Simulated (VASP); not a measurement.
**Mn3Si (space group Fm-3m): computed properties**

The numbers are results of PBEsol GGA, VASP's PBE PAW potentials (set 64) (plane waves; VASP), not measurements.

| Quantity | Result |
|---|---|
| space group | Fm-3m (225) |
| cell | a = b = c = 5.558 Å, α = β = γ = 90.00° |
| volume per atom | 10.73 Å³/atom |
| band gap (over mesh and band path) | none (metal, semimetal or under 0.01 eV) |
| moment per primitive cell (one Mn3Si), ferrimagnetic order | 1.04 μB |
| density | 7.46 g/cm³ |

```
Mn3Si
1.0
    0.00000     2.77890     2.77890
    2.77890     0.00000     2.77890
    2.77890     2.77890     0.00000
Si Mn
1 3
Direct
  0.00000   0.00000   0.00000
  0.50000   0.50000   0.50000
  0.25000   0.25000   0.25000
  0.75000   0.75000   0.75000
```
Starting moments (μB, in the order of the record's atoms Si Mn Mn Mn): 0.0 2.2 -0.6 -0.6.

The structure comes from a measured Mn3Si entry (Fm-3m) of the Crystallography Open Database, whose conditions weren't checked. It was relaxed first, which changed the volume by -8 %. Symmetry was kept, so distortions that lower it aren't found. The magnetic order is collinear and repeats in every primitive cell; real Mn3Si is an incommensurate antiferromagnet at low temperature, without a net moment, which this cell can't hold.
